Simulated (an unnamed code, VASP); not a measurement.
# MoS2 in two plane-wave programs

Aim: how closely do two programs agree when they are given the same cell, functional and k mesh? Of the first pair: The structure shown is the start of the unnamed-code relaxation below; VASP solves that cell, so the two are compared at the walk's first step.

Main program and level: unnamed code; plane waves, with VASP 6.6.1 beside it; PBEsol.

## 1. Set-up

The cell holds 9 atoms: 3 Mo and 6 S. Cell: a = 5.391 Å, b = 5.391 Å, c = 29.504 Å, α = 90.0°, β = 90.0°, γ = 60.0°. It derives from MoS2. Vacuum lies along c.

## 2. The unnamed code: relaxation, PBEsol

The unnamed code runs on its PAW soft_1 files.

The two programs are compared at the cell with which this relaxation starts, whose forces are those of its first step.

The input, input.yaml:

```yaml
crystal:
  lattice:
    - [1.0e-10, -5.391433109, 0.0]
    - [-4.6691180352, -2.6957165546, 0.0]
    - [0.0, 0.0, -29.504]
  atoms:
    - { symbol: Mo, position: [0.2867176805, 0.3625763412, 0.6610628967] }
    - { symbol: Mo, position: [0.0173743045, -0.0466171814, 0.6610629151] }
    - { symbol: Mo, position: [0.695911397, 0.6840387186, 0.6610629083] }
    - { symbol: S, position: [0.3446481113, 0.6624499935, 0.6066420644] }
    - { symbol: S, position: [0.9957837457, 0.32623501, 0.6066420905] }
    - { symbol: S, position: [0.6595679901, 1.011314739, 0.6066418922] }
    - { symbol: S, position: [0.6666666754, 0.3333333442, 0.7120060592] }
    - { symbol: S, position: [0.3333332778, 2.384e-07, 0.7148387324] }
    - { symbol: S, position: [4.68e-08, 0.6666664174, 0.7196067511] }
  periodic: [true, true, false]
kpoints:
  mp_grid: { grid: [9, 9, 1] }
hamiltonian:
  xc: pbesol
  pseudopotentials: { kind: paw, paw: { folder: soft_1 }, xc_functional: pbe }
scf:
  occupations: { method: methfessel_paxton, width: 0.2 }
output:
  forces: true
  stress: true
  eigenvalues: true
  write_density: true
  write_potential: true
  elf: true
  volumetric_format: npy
relax:
  adjacent_minimum: "off"
  f_tol: 0.002
  max_steps: 120
  cell: { stress_2d_tol: 0.005 }
```

Started as:

```
$ dft run input.yaml --threads 4 --pin off --max-ram 16384MiB --backend cpu --events-out ev --progress --plain --runs-dir out
```

Numbers of over 12 decimals in the logs are rounded to 6 here.

Log:

```text
Warning: the atoms were moved onto the symmetric positions of the space group found under crystal.symmetry.tolerance 1.0e-5 (fractional; no operation is sought that the atoms, as they stand in a round, miss by more than twice it, and no atom is moved by as much as it), and the run uses the moved positions. Before a round's move an operation carried an atom to 8.24e-6 Å from where it should land, the largest such dist [...]
Engine: dft, aarch64-unknown-linux-gnu
Pseudopotentials: kind: paw
Pseudopotential: Mo, paw, valence charge 14, recommended cutoff 420 eV (normal), soft_1/Mo.paw
Pseudopotential: S, paw, valence charge 6, recommended cutoff 420 eV (normal), soft_1/S.paw
Functional definition: PBEsol
  exchange = pbesol_x
  correlation = pbesol_c
Crystal: 9 atoms, lattice volume = 742.711 Å³
Basis set: ecut = 420 eV, 14337 PW (Γ), exchange–correlation on 80×80×400 points (8 copies of the dense FFT grid, shifted against one another)
Bands: 48, of which v1, the nominal top of the filled ones, is band 39 counted from 1 (38 counted from 0)
Symmetry: 3 space group operations
Space group: P3 (ITA 143), of the structure as read, at distance tolerance 9.1e-5 Å
k-points: 15 of 81 (time reversal used)
Non-local potential: Mo, projectors of the file, l = 0: 3, l = 1: 2, l = 2: 2, l = 3: 1
Non-local potential: S, projectors of the file, l = 0: 2, l = 1: 2, l = 2: 1
PAW form: soft (Blöchl's): semilocal exchange-correlation on the pseudo side does not see the compensation charge
PAW frozen core: Mo, regenerated for the run's functional, and the local potential with it (the file was generated under x = pbe(κ = 0.804, μ = 0.219515), c = pbe(β = 0.066725))
PAW frozen core: S, regenerated for the run's functional, and the local potential with it (the file was generated under x = pbe(κ = 0.804, μ = 0.219515), c = pbe(β = 0.066725))
PAW one-centre angular grid: Mo, 590 points (default); XC on 64 Gauss nodes
PAW one-centre angular grid: S, 110 points (default); XC on 64 Gauss nodes
[...]
iter 1 solved again at ethr=5.75e-7 eV; its pass at ethr=3.10e-3 eV (dr2=4.48e-4 eV) is discarded
SCF iter   1: F=—  HF=-20008.752681 eV  |F-HF|=—  |Δ(HF+E_count)|=         —  Δρ=1.69e-6  dr2=6.52e-8  ethr=5.75e-7  ⟨swp⟩=7.5  Hψ=8865  notcnv=0
eigensolver tolerance schedule: the retry pair's looser diagonalisation over-reported the residual by 6872.59 of it (diagonalisation noise at an unbounded share of the residual, at the tolerance the schedule requests for it); recorded, not acted on — ethr = c·dr2/N_el stays at c = 1.0e-1
SCF iter   2: F=—  HF=-20008.752489 eV  |F-HF|=—  |Δ(HF+E_count)|=   1.92e-4  S|Δr|=    0.00e0  Δρ=2.02e-6  dr2=1.35e-7  ethr=8.36e-11  ⟨swp⟩=6.5  Hψ=3176  notcnv=0
SCF iter   3: F=—  HF=-20008.752489 eV  |F-HF|=—  |Δ(HF+E_count)|=   1.72e-8  S|Δr|=    0.00e0  Δρ=8.30e-7  dr2=1.09e-8  ethr=8.36e-11  ⟨swp⟩=2.5  Hψ=1124  notcnv=0
SCF iter   4: F=—  HF=-20008.752489 eV  |F-HF|=—  |Δ(HF+E_count)|=   1.45e-9  S|Δr|=    0.00e0  Δρ=6.22e-7  dr2=8.93e-9  ethr=1.39e-11  ⟨swp⟩=2.6  Hψ=1149  notcnv=0
SCF iter   5: F=—  HF=-20008.752489 eV  |F-HF|=—  |Δ(HF+E_count)|=  9.17e-10  S|Δr|=    0.00e0  Δρ=4.69e-7  dr2=5.23e-9  ethr=1.15e-11  ⟨swp⟩=1.5  Hψ=844  notcnv=0
SCF iter   6: F=—  HF=-20008.752489 eV  |F-HF|=—  |Δ(HF+E_count)|=  5.53e-10  S|Δr|=    0.00e0  Δρ=2.38e-7  dr2=1.18e-9  ethr=6.71e-12  ⟨swp⟩=2.6  Hψ=1199  notcnv=0
SCF iter   7: F=—  HF=-20008.752489 eV  |F-HF|=—  |Δ(HF+E_count)|=  6.55e-11  S|Δr|=    0.00e0  Δρ=2.03e-7  dr2=9.24e-10  ethr=1.51e-12  ⟨swp⟩=1.6  Hψ=916  notcnv=0
SCF iter   8: F=—  HF=-20008.752489 eV  |F-HF|=—  |Δ(HF+E_count)|=  2.18e-11  S|Δr|=    0.00e0  Δρ=1.53e-7  dr2=5.08e-10  ethr=1.18e-12  ⟨swp⟩=1.4  Hψ=833  notcnv=0
SCF iter   9: F=—  HF=-20008.752489 eV  |F-HF|=—  |Δ(HF+E_count)|=  1.13e-10  S|Δr|=    0.00e0  Δρ=8.49e-8  dr2=1.46e-10  ethr=6.51e-13 (applied; sched 1.00e-12)  ⟨swp⟩=2.2  Hψ=1063  notcnv=0
SCF iter  10: F=—  HF=-20008.752489 eV  |F-HF|=—  |Δ(HF+E_count)|=  1.42e-10  S|Δr|=    0.00e0  Δρ=6.65e-9  dr2=7.64e-13  ethr=1.87e-13 (applied; sched 1.00e-12)  ⟨swp⟩=3.1  Hψ=1410  notcnv=0
SCF iter  11: F=-20008.752489 eV  HF=-20008.752489 eV  |F-HF|=8.37e-11  |Δ(HF+E_count)|=  2.18e-11  S|Δr|=    0.00e0  Δρ=1.98e-9  dr2=5.94e-14  ethr=1.00e-12  ⟨swp⟩=12.9  Hψ=4552  notcnv=0
WARN: on these k-points the computed levels leave a gap of 0.8334 eV at the electron count, 4.2 widths of the methfessel_paxton smearing (0.2000 eV); against the step filling of these same bands (every level under the gap full, every level over it empty) smearing changes F+E_penalty+E_count by +0.136 meV and its σ→0 estimate by -0.239 meV; at least one of the two is larger in size than the energy tolerance (0.100 meV); an earlier such warning, above, says what to do
SCF 12 converged in 11 iterations: F = -20008.752489 eV  dr2 = 5.94e-14
relax step  12: F+E_penalty+E_count = -20008.75248906 eV  Δ(F+E_penalty+E_count) = -2.360e-6 eV  max|allowed force component| = 1.608e-4 eV/Å  Δτ_max = 0.0000 Å  P = -0.000 N/m  Ω = 783.122 Å³  fix = [c, alpha, beta]  reactions: c -0.000 N/m  stress off target by 4.53e-4 N/m on what of the cell is left free  SCF on the basis re-selected at this cell (its energy is not comparable with the rows above)  (11 SCF iters)
basis re-selected at this cell: Δ(F+E_penalty+E_count) = -2.360e-6 eV, ΔP = -0.000 N/m vs the last step (what re-selecting the basis moved, of the pressure what is left beyond the Pulay correction that the steps carried, after the strain that the cell walked since its last selection, with what the two solves' SCF thresholds leave and, on support functions, any second-order correction that the steps lacked; it is no m [...]
SCF converged after 11 iterations
Stability not checked: this state was not tested for a lower state beside it, because cold or Methfessel-Paxton smearing, or corrected tetrahedra, fill the levels in a way that the test cannot read (fill_not_monotonic; see scf.lower_state_search)
Free energy (F): -20008.752489 eV
Harris-Foulkes:  -20008.752489 eV  (|F-HF|=8.37e-11)
Internal energy: -20008.753989 eV  (E = F + TS)
E sigma→0 (E₀):  -20008.752864 eV
Entropy (-TS):   0.001500 eV (0.167 meV/atom)
Fermi energy:    -5.459826 eV
Step filling:    the computed levels leave a gap of 0.8334 eV = 4.2 smearing widths at the electron count; against every level under it full and every level over it empty, smearing changes F+E_penalty+E_count by +0.136 meV and its σ→0 estimate by -0.239 meV
--- Per-component energies (eV) ---
  E_band       = -1726.633557
  E_kinetic    = 1902.505071
  E_local      = -129192.661574  (includes V_loc(G=0)·N_el)
  E_nonlocal   = 658.062808
  E_hartree    = 63299.427926
  E_xc         = -1053.978650
  E_vxc        = -1153.445165  (∫ρ·V_xc dr)
  E_paw        = -13016.151557  (= ΣΔE_a)
  E_vpaw       = -539.950651  (= ΣTr[D̂ρ^β])
  E_aug_tail   = 0.000138  (compensation charges beyond the density's cutoff)
  E_ewald      = 57393.042252
  E_core_change = 0.999596  (= ΣΔE_core)
  E_smearing   = 0.001500  (= −TS)
  E_closure    = -0.000000  (closes the sum)
  Σ components = -20008.752489   (vs F -20008.752489, Δ=0.00e0)
--- Forces (eV/Å), atoms counted from 1 ---
  atom   1  Mo     0.00013455     0.00008857     0.00009008
  atom   2  Mo     0.00000943    -0.00016081     0.00009008
  atom   3  Mo    -0.00014398     0.00007224     0.00009008
  atom   4  S     -0.00011547    -0.00000789    -0.00008499
  atom   5  S      0.00006457    -0.00009605    -0.00008499
  atom   6  S      0.00005090     0.00010395    -0.00008499
  atom   7  S      0.00000000    -0.00000000     0.00002827
  atom   8  S      0.00000000     0.00000000    -0.00001589
  atom   9  S     -0.00000000     0.00000000    -0.00002748
  max |Σ_I F_I| component: 1.87e-7 eV/Å
--- 2D stress c σ (N/m, compression-positive) ---
       -0.000453       0.000000      -0.000000
       -0.000000      -0.000453      -0.000000
       -0.000000      -0.000000      -0.000000
  P = ½ c Tr σ = -0.0005 N/m
--- Band table (eV; the first three rows and the last of 15) ---
  k-point 0: bands = [... 35 lower, -6.3348, -6.2737, -5.8606, -5.8606, -5.0251, -4.5924, -4.5924, -4.0284, ... 5 higher]
  k-point 1: bands = [... 35 lower, -6.4436, -6.3107, -5.9982, -5.9062, -5.0272, -4.5454, -4.4771, -3.9856, ... 5 higher]
  k-point 2: bands = [... 35 lower, -6.6151, -6.3337, -6.2746, -5.9309, -4.9622, -4.4185, -4.3155, -3.8545, ... 5 higher]
  k-point 14: bands = [... 35 lower, -7.1998, -6.7936, -6.7936, -6.1214, -4.3933, -4.3932, -4.2829, -3.4990, ... 5 higher]
--- Relaxed structure (10 steps of the walk, 8 accepted, 2 SCFs on fresh bases) ---
  F+E_penalty+E_count = -20008.75248906 eV   max|allowed force component| = 1.608e-4 eV/Å   (the final SCF, on the basis selected at the relaxed cell)
  cell:  # Å, volume = 783.1216 Å³
    - [1.10627160919948e-10, -5.536163, 0]
    - [-4.794457, -2.768081, 0]
    - [0, 0, -29.504]
  atoms:
    - { symbol: Mo, position: [0.280865, 0.333337, 0.661956] }
    - { symbol: Mo, position: [0.052465, -0.052468, 0.661956] }
    - { symbol: Mo, position: [0.666670, 0.719131, 0.661956] }
    - { symbol: S, position: [0.351895, 0.648103, 0.608828] }
    - { symbol: S, position: [0.981437, 0.333335, 0.608828] }
    - { symbol: S, position: [0.666668, 1.018562, 0.608828] }
    - { symbol: S, position: [0.666667, 0.333333, 0.702044] }
    - { symbol: S, position: [0.333333, 2.6087473075547845e-17, 0.717585] }
    - { symbol: S, position: [-1.6653345369377348e-16, 0.666667, 0.717586] }
```

The job ended after 4.3 min (4 threads of Arm Neoverse V1, shared host; peak memory 1.4 GiB).

The column dr2 measures how far the density is from self-consistency, as an energy; F and HF (Harris–Foulkes) agree once it is small.

[end of part 1 of 3]

[Lines on the potential files, build, host, timing and source positions are cut from VASP's logs without a mark.]

[Logs are printed without paths, hosts, clocks, repeated set-up lines and the standing remarks that a program may print on its own settings, such as how far it seeks lower states.]

[Hosts, paths, dates, database ids (printed as entryN), source tags and the programs' standing remarks are cut or masked in the printed files.]

[VASP runs that did not converge can be left out without a line of their own.]
